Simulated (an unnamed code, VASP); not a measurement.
**Two plane-wave programs on GaF**

```xyz
2
Lattice="0.0000 2.5770 2.5770 2.5770 0.0000 2.5770 2.5770 2.5770 0.0000" Properties=species:S:1:pos:R:3 pbc="T T T"
Ga    1.2885    1.2885    1.2885
F     0.0000    0.0000    0.0000
```

Change from the starting cell: species swapped into the ZnTe type (F-43m, No. 216).

Alike in both runs: task relaxation of cell and atoms; functional PBE; k mesh 6 × 6 × 6; occupations gaussian, width 0.1 eV; no spin polarisation.

|  | VASP | unnamed code |
| --- | --- | --- |
| version | VASP 6.6.1 | unnamed code |
| potentials or method | VASP PAW PBE potentials, release 64 (Ga_d, F) | scalar-relativistic, plane waves, PAW |
| plane-wave cutoff (eV) | 600 | 420 |
| valence electrons in the cell | 20 | 20 |

```csv
,VASP,unnamed code,unnamed code less VASP
"gap on the k mesh at the Fermi level, each at its own relaxed structure (eV)",2.24,2.31,+0.062
relaxed volume (Å³/atom),22.89,23.23,+0.336
relaxed cell length with the largest relative difference (Å),4.016,4.035,+0.0195
energy change over the relaxation (meV/atom),-206,-208,-2.6
```

Caveats: the volume moved by over 15 %. A k mesh can miss the band edges.

How long it took:

|  | VASP | unnamed code |
| --- | --- | --- |
| wall time | not given | 4.2 s |
| run on | 1 core | 1 thread |
| processor | Intel Xeon 6975P-C (Granite Rapids) | AMD EPYC 9R45 (Zen 5) |
| launch command | `mpirun -np 1 vasp_std > vasp.out` | `dft run input.yaml --threads 1 --pin off --max-ram 2048MiB --backend cpu --events-out ev --progress --plain --runs-dir out` |

Each time is that of a single run on a host shared with other jobs, which can slow it. The unnamed code's time covers its whole relaxation, of 7 steps. The unnamed code was a development build.
